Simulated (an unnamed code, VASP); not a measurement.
# Cross-check of CdO between VASP and the unnamed code, part 2 of 2

One calculation is typed for both programs; each brings its own data sets. How far apart do they land? The cell is taken from a series of runs on this material, whose earlier steps may have relaxed, scaled, displaced or heated it; both programs get it as it stands.

VASP 6.6.1 and the unnamed code.

So far. Step 2 (VASP: single point, HSE06): The run ends at a pressure of 9.02 GPa.

## Step 3: unnamed code: single point, HSE06

Level of this step: the unnamed code beside VASP: Kohn-Sham DFT, plane waves, HSE06 (unnamed code).

The unnamed code runs on its PAW soft_1 files.

The same cell, functional, mesh and smearing now go to the unnamed code.

input.yaml reads:

```yaml
crystal:
  lattice:
    - [3.2172281, 0.0, 0.0]
    - [0.0, 3.2172281, 0.0]
    - [0.0, 0.0, 4.8502824101]
  atoms:
    - { symbol: Cd, position: [0.0, 0.0, 0.0] }
    - { symbol: Cd, position: [0.5, 0.5, 0.5] }
    - { symbol: O, position: [0.0, 0.0, 0.5] }
    - { symbol: O, position: [0.5, 0.5, 0.0] }
kpoints:
  mp_grid: { grid: [6, 6, 4] }
scf:
  occupations: { method: fermi_dirac, width: 0.02 }
hamiltonian:
  xc: hse06
  pseudopotentials: { kind: paw, paw: { folder: soft_1 } }
basis:
  ecutwfc: 600
output:
  forces: true
  stress: true
```

On the command line:

```console
$ dft run input.yaml --threads 8 --pin off --max-ram 18432MiB --backend cpu --events-out ev --progress --plain --runs-dir out
```

Numbers of over 12 decimals in the logs are rounded to 6 here.

The log of the run:

```text
Warning: output.stress: scf.convergence.dr2_threshold = 1e-7 eV (the SCF's general default) is looser than the 4e-10 eV advised for a printed stress (1e-10 eV for each atom of the cell: 4). What an SCF threshold leaves in a stress goes as its square root, and in the free energy as the threshold itself, and one threshold admits the most on a small cell: [figures from the program's tests cut] Set scf.convergence.dr2_threshold to 4e-10 eV or tighter. The threshold is an SCF's pass mark: one that does not reach it within its budget of iterations ends unconverged, or closes short of it on a stop that the run arms, and scf.convergence.dr2_threshold's page says what that costs each kind of run
Warning: output.stress: scf.exx.energy_threshold = 1e-6 eV is looser than the 4e-8 eV advised for a stress under a hybrid functional (1e-8 eV for each atom of the cell: 4). Every SCF of the exchange loop can meet its threshold on dr2 while the loop round them stops early: no threshold on dr2 bounds what that leaves in the stress. Set scf.exx.energy_threshold to 4e-8 eV or tighter. The threshold is the loop's pass mark: a loop that does not reach it within its budget of cycles ends unconverged, and scf.exx.energy_threshold's page has the law
Engine: dft, aarch64-unknown-linux-gnu
Pseudopotentials: kind: paw
Pseudopotential: Cd, paw, valence charge 20, recommended cutoff 420 eV (normal), soft_1/Cd.paw
Pseudopotential: O, paw, valence charge 6, recommended cutoff 420 eV (normal), soft_1/O.paw
Functional definition: HSE06
  parameter a = 0.25
  parameter omega = 0.11/bohr
  exchange = pbe_x - a*pbe_x_sr(omega) + a*exact_x_sr(omega)
  correlation = pbe_c
Crystal: 4 atoms, lattice volume = 50.203 Å³
Basis set: ecut = 600 eV, 1707 PW (Γ), exchange–correlation on 54×54×80 points (8 copies of the dense FFT grid, shifted against one another)
Bands: 32, of which v1, the nominal top of the filled ones, is band 26 counted from 1 (25 counted from 0)
Symmetry: 32 space group operations
Space group: I4/mmm (ITA 139), of the structure as read, at distance tolerance 3.7e-5 Å
k-points: 30 of 144
Non-local potential: Cd, projectors of the file, l = 0: 3, l = 1: 2, l = 2: 2, l = 3: 1
Non-local potential: O, projectors of the file, l = 0: 2, l = 1: 2, l = 2: 1
PAW form: soft (Blöchl's): semilocal exchange-correlation on the pseudo side does not see the compensation charge
PAW frozen core: Cd, regenerated for the run's functional, and the local potential with it (the file was generated under x = pbe(κ = 0.804, μ = 0.219515), c = pbe(β = 0.066725))
PAW frozen core: O, regenerated for the run's functional, and the local potential with it (the file was generated under x = pbe(κ = 0.804, μ = 0.219515), c = pbe(β = 0.066725))
PAW one-centre angular grid: Cd, 590 points (default); XC on 64 Gauss nodes
PAW one-centre angular grid: O, 110 points (default); XC on 96 Gauss nodes
Initial density: superposition of atomic densities (chi_scale 0.1, normalization cell, long waves kept (reshape's long-wave potential 0.00 eV rms))
Initial wavefunctions: pseudopotential atomic-orbital guess
Functional: x = pbe(κ = 0.804, μ = 0.219515), c = pbe(β = 0.066725), warm-up for x = pbe(κ = 0.804, μ = 0.219515) + 0.25 (exact − pbe) at short range (hse, ω = 0.207870 Å⁻¹), c = pbe(β = 0.066725); HSE06 as pw.x's `hse` composes it (authors' and Libxc's form: `xc: wpbeh`)
SCF iter   1: F=—  HF=-17643.564791 eV  |F-HF|=—  |Δ(HF+E_count)|=         —  Δρ=8.76e-2  dr2=2.78e0  ethr=1.00e-1  ⟨swp⟩=6.0  Hψ=2746  notcnv=0
preconditioner: auto → none  [insulator: Δε(μ)=1.066 eV  Ē_g=15.160 eV  σ=0.020 eV  W_gap=0.82  n_scr=16 (ndim 8)  ℏωp=31.4 eV  f_vac=0.000  D(μ)=0.60/eV (n_scr^D=2)]
iter 2 solved again at ethr=1.85e-4 eV; its pass at ethr=5.35e-3 eV (dr2=9.63e-2 eV) is discarded
SCF iter   2: F=—  HF=-17642.844689 eV  |F-HF|=—  |Δ(HF+E_count)|=   7.20e-1  Δρ=2.55e-2  dr2=9.54e-2  ethr=1.85e-4  ⟨swp⟩=2.9  Hψ=4576  notcnv=0  defer=12
SCF iter   3: F=—  HF=-17642.840910 eV  |F-HF|=—  |Δ(HF+E_count)|=   3.78e-3  Δρ=1.05e-2  dr2=1.83e-2  ethr=1.83e-4  ⟨swp⟩=3.3  Hψ=2378  notcnv=0  defer=5
SCF iter   4: F=—  HF=-17642.850703 eV  |F-HF|=—  |Δ(HF+E_count)|=   9.79e-3  Δρ=2.61e-3  dr2=1.14e-3  ethr=3.52e-5  ⟨swp⟩=2.5  Hψ=1935  notcnv=0  defer=1
SCF iter   5: F=—  HF=-17642.851597 eV  |F-HF|=—  |Δ(HF+E_count)|=   8.94e-4  Δρ=3.11e-4  dr2=2.18e-5  ethr=2.19e-6  ⟨swp⟩=3.2  Hψ=1980  notcnv=0  defer=3
SCF iter   6: F=—  HF=-17642.851615 eV  |F-HF|=—  |Δ(HF+E_count)|=   1.86e-5  Δρ=4.80e-5  dr2=5.30e-7  ethr=4.20e-8  ⟨swp⟩=3.0  Hψ=2300  notcnv=0
SCF iter   7: F=—  HF=-17642.851615 eV  |F-HF|=—  |Δ(HF+E_count)|=   1.31e-7  Δρ=9.40e-6  dr2=1.85e-8  ethr=1.02e-9  ⟨swp⟩=3.2  Hψ=2384  notcnv=0
SCF iter   8: F=-17642.851615 eV  HF=-17642.851615 eV  |F-HF|=2.87e-10  |Δ(HF+E_count)|=   1.27e-9  Δρ=1.14e-6  dr2=3.55e-10  ethr=3.56e-11  ⟨swp⟩=3.0  Hψ=2462  notcnv=0  defer=1
SCF 1 converged in 8 iterations: F = -17642.851615 eV  dr2 = 3.55e-10
  greatest PAW one-centre occupation: 1.000 electrons in one spin orbital (limit 2), on the Cd atom at site 1 (counted from 0), in its partial waves of l = 1
Initial density: handed on by an earlier stage of this run
Initial wavefunctions: those handed on with the density
Functional: x = pbe(κ = 0.804, μ = 0.219515) + 0.25 (exact − pbe) at short range (hse, ω = 0.207870 Å⁻¹), c = pbe(β = 0.066725); HSE06 as pw.x's `hse` composes it (authors' and Libxc's form: `xc: wpbeh`)
Exchange kernel: α = 0.2500, screened, ω = 0.2079 Å⁻¹, Wigner–Seitz truncation, v(0) = 1044.6490 eV·Å³, q-mesh 6×6×4, nearest image of the exchange supercell L = 19.30 Å, pair-density grid 20×20×30, without the augmentation charges, whose exchange is taken in its separable form by FFT convolution over the k-point mesh (sized by the pseudopotential files, 25×25×45 at the most), smooth part of the exact exchange by density-matrix convolution
Frozen-core exchange: fock
iter 1 solved again at ethr=1.22e-4 eV; its pass at ethr=1.00e-1 eV (dr2=6.37e-2 eV) is discarded
[...]
preconditioner: auto → none  [insulator: Δε(μ)=0.742 eV  Ē_g=16.904 eV  σ=0.020 eV  W_gap=1.00  n_scr=16 (ndim 8)  ℏωp=31.4 eV  f_vac=0.000  D(μ)=0.00/eV (n_scr^D=0)]
[...]
SCF iter   4: F=—  HF=-17649.823246 eV  |F-HF|=—  |Δ(HF+E_count)|=   1.60e-3  Δρ=7.37e-4  dr2=2.24e-4  ethr=1.07e-5  ⟨swp⟩=3.0  Hψ=2074  notcnv=0
SCF iter   5: F=—  HF=-17649.823855 eV  |F-HF|=—  |Δ(HF+E_count)|=   6.09e-4  Δρ=8.68e-4  dr2=3.92e-4  ethr=1.99e-7  ⟨swp⟩=4.0  Hψ=2495  notcnv=0
SCF iter   6: F=—  HF=-17649.823758 eV  |F-HF|=—  |Δ(HF+E_count)|=   9.64e-5  Δρ=2.28e-4  dr2=2.73e-5  ethr=1.99e-7  ⟨swp⟩=4.0  Hψ=2186  notcnv=0
SCF iter   7: F=-17649.823751 eV  HF=-17649.823750 eV  |F-HF|=5.98e-7  |Δ(HF+E_count)|=   8.03e-6  Δρ=4.17e-5  dr2=1.41e-6  ethr=5.08e-8  ⟨swp⟩=3.0  Hψ=1873  notcnv=0
SCF 2 stopped early in 7 iterations: F = -17649.823751 eV  dr2 = 1.41e-6
  greatest PAW one-centre occupation: 1.002 electrons in one spin orbital (limit 2), on the Cd atom at site 1 (counted from 0), in its partial waves of l = 0
hybrid outer 1: dexx = +2.566e-2 eV, tail = 8.04e-5 eV
Exchange kernel: α = 0.2500, screened, ω = 0.2079 Å⁻¹, Wigner–Seitz truncation, v(0) = 1044.6490 eV·Å³, q-mesh 6×6×4, nearest image of the exchange supercell L = 19.30 Å, pair-density grid 20×20×30, without the augmentation charges, whose exchange is taken in its separable form by FFT convolution over the k-point mesh (sized by the pseudopotential files, 25×25×45 at the most), smooth part of the exact exchange by density-matrix convolution
Frozen-core exchange: fock
SCF iter   1: F=—  HF=-17649.823908 eV  |F-HF|=—  |Δ(HF+E_count)|=         —  Δρ=8.59e-5  dr2=1.81e-6  ethr=7.73e-7  ⟨swp⟩=3.2  Hψ=2131  notcnv=0
preconditioner: auto → none  [insulator: Δε(μ)=0.812 eV  Ē_g=16.867 eV  σ=0.020 eV  W_gap=1.00  n_scr=16 (ndim 8)  ℏωp=31.4 eV  f_vac=0.003  D(μ)=0.00/eV (n_scr^D=0)]
SCF iter   2: F=—  HF=-17649.823909 eV  |F-HF|=—  |Δ(HF+E_count)|=   2.90e-7  Δρ=3.51e-5  dr2=3.84e-7  ethr=3.28e-9  ⟨swp⟩=4.0  Hψ=2773  notcnv=0
SCF iter   3: F=—  HF=-17649.823909 eV  |F-HF|=—  |Δ(HF+E_count)|=   5.48e-9  Δρ=2.42e-5  dr2=2.30e-7  ethr=5.48e-10  ⟨swp⟩=4.0  Hψ=2725  notcnv=0
SCF iter   4: F=—  HF=-17649.823909 eV  |F-HF|=—  |Δ(HF+E_count)|=   3.19e-7  Δρ=1.26e-5  dr2=6.72e-8  ethr=3.34e-10  ⟨swp⟩=3.5  Hψ=2073  notcnv=0
SCF iter   5: F=—  HF=-17649.823909 eV  |F-HF|=—  |Δ(HF+E_count)|=   2.32e-8  Δρ=5.87e-6  dr2=3.26e-8  ethr=1.16e-10  ⟨swp⟩=3.0  Hψ=1957  notcnv=0
SCF iter   6: F=-17649.823909 eV  HF=-17649.823909 eV  |F-HF|=2.94e-9  |Δ(HF+E_count)|=   8.57e-8  Δρ=2.82e-6  dr2=3.39e-9  ethr=2.29e-11  ⟨swp⟩=3.9  Hψ=2678  notcnv=0
SCF 3 converged in 6 iterations: F = -17649.823909 eV  dr2 = 3.39e-9
  Residual-converged pass: ⟨swp⟩=2.0  Hψ=1445  notcnv=0  max |occ|·‖R‖ = 1.5e-6 eV (tolerance 2.4e-6 eV)  dr2=3.39e-9  dr2_onsite=2.57e-10  max |Δocc| = 3.5e-18
hybrid outer 2: dexx = +6.561e-7 eV, tail = 3.88e-8 eV, Δε = 4.53e-3 eV (about 1.45e-4 eV left of the loop's levels)
hybrid SCF converged: 2 outer / 13 inner (+8 warm-up), last move |dexx| = 6.56e-7 eV, tail = 3.88e-8 eV
Stability not checked: this state was not tested for a lower state beside it, because the functional holds exact exchange (a hybrid, or Hartree-Fock), whose exchange loop this test does not read (fock_operator; see scf.lower_state_search)
Free energy (F): -17649.823909 eV
Frozen-core exchange: fock
Harris-Foulkes:  -17649.823909 eV  (|F-HF|=2.94e-9)
Internal energy: -17649.823909 eV  (E = F + TS)
E sigma→0 (E₀):  -17649.823909 eV
Fermi energy:    12.950350 eV
--- Per-component energies (eV) ---
  E_band       = -811.255216
  E_kinetic    = 1223.938823
  E_local      = -6006.826621  (includes V_loc(G=0)·N_el)
  E_nonlocal   = 346.501422
  E_hartree    = 2778.453891
  E_xc         = -365.595403
  E_vxc        = -457.030213  (∫ρ·V_xc dr)
  E_exx        = -215.740277  (= α·E_x^exact, valence–valence)
  E_paw        = -8412.008402  (= ΣΔE_a)
  E_vpaw       = -1043.267397  (= ΣTr[D̂ρ^β])
  E_aug_tail   = 0.000258  (compensation charges beyond the density's cutoff)
  E_ewald      = -6997.290259
  E_core_change = -1.257341  (= ΣΔE_core)
  E_smearing   = -0.000000  (= −TS)
  E_closure    = -0.000000  (closes the sum)
  Σ components = -17649.823909   (vs F -17649.823909, Δ=0.00e0)
--- Forces (eV/Å), atoms counted from 1 ---
  atom   1  Cd     0.00000000     0.00000000     0.00000000
  atom   2  Cd     0.00000000    -0.00000000    -0.00000000
  atom   3  O      0.00000000     0.00000000    -0.00000000
  atom   4  O      0.00000000     0.00000000    -0.00000000
  max |Σ_I F_I| component: 4.28e-29 eV/Å
--- Stress (GPa, compression-positive) ---
        9.768710       0.000000       0.000000
        0.000000       9.768710       0.000000
        0.000000       0.000000       1.545246
  P = ⅓ Tr σ = 7.0276 GPa (70.276 kbar)
--- Band table (eV; the first three rows and the last of 30) ---
  k-point 0: bands = [... 22 lower, 9.7664, 10.6785, 10.6785, 10.8986, 13.3393, 18.0657]
  k-point 1: bands = [... 22 lower, 9.9695, 10.2033, 10.6063, 10.6063, 14.8389, 18.1797]
  k-point 2: bands = [... 22 lower, 10.3519, 10.3519, 10.3519, 10.3519, 17.1286, 17.1286]
  k-point 29: bands = [... 22 lower, 8.6804, 8.6804, 10.3451, 10.3451, 20.1080, 20.1080]
  guard bands above this table: 4 of the run's 32 bands. The solve was not asked for them (output.publish_guard_bands: true or output.eigenvalues: true publishes all)
```

Together with a second run for the bands (not shown), it took 12 min on 8 threads of Arm Neoverse N1, shared host.

Reading the cycles: dr2 is the Hartree energy of the density residual (eV), the measure of convergence; HF is the Harris–Foulkes estimate of the energy, which meets the free energy F at convergence.

The run ends at a pressure of 7.03 GPa.

## Step 4: Differences

Known differences besides the potentials themselves: exact exchange at q = 0 is treated differently, which shows on coarse meshes; VASP keeps PBE cores, the unnamed code makes them for the functional; the data sets hold 52 valence electrons in the unnamed code (on its PAW soft_1 files) and 36 in VASP; the cutoff is 600 eV in the unnamed code and 520 eV in VASP; VASP takes a coarser grid for exact exchange (PRECFOCK = Fast). Total energies have different zeros and are not compared.

Both answers:

| quantity | unnamed code | VASP | difference |
| --- | --- | --- | --- |
| pressure (GPa) | 7.03 | 9.02 | -1.99 |
| gap on the k mesh (eV) | 0.812 | 0.785 | +0.026 |

A gap on the mesh is an upper bound, since the band edges may lie between its points.

## Step 5: Summary of results

```json
{
 "difference in pressure (single point, HSE06)": "-2.0 GPa"
}
```

The difference in pressure is -2.0 GPa (single point, HSE06), beyond the 1 GPa picked in this series as the mark of a large difference. The data sets hold unlike numbers of valence electrons (52 in the unnamed code and 36 in VASP), so part of the differences may come from the potentials. What causes the difference of the single point, HSE06 pair stays open here. How closely two codes agree says nothing of how well the functional describes the real material.

[Lines on the potential files, build, host, timing and source positions are cut from VASP's logs without a mark.]

[Logs are printed without paths, hosts, clocks, repeated set-up lines and the standing remarks that a program may print on its own settings, such as how far it seeks lower states.]

[Hosts, paths, dates, database ids (printed as entryN), source tags and the programs' standing remarks are cut or masked in the printed files.]

[VASP runs that did not converge can be left out without a line of their own.]
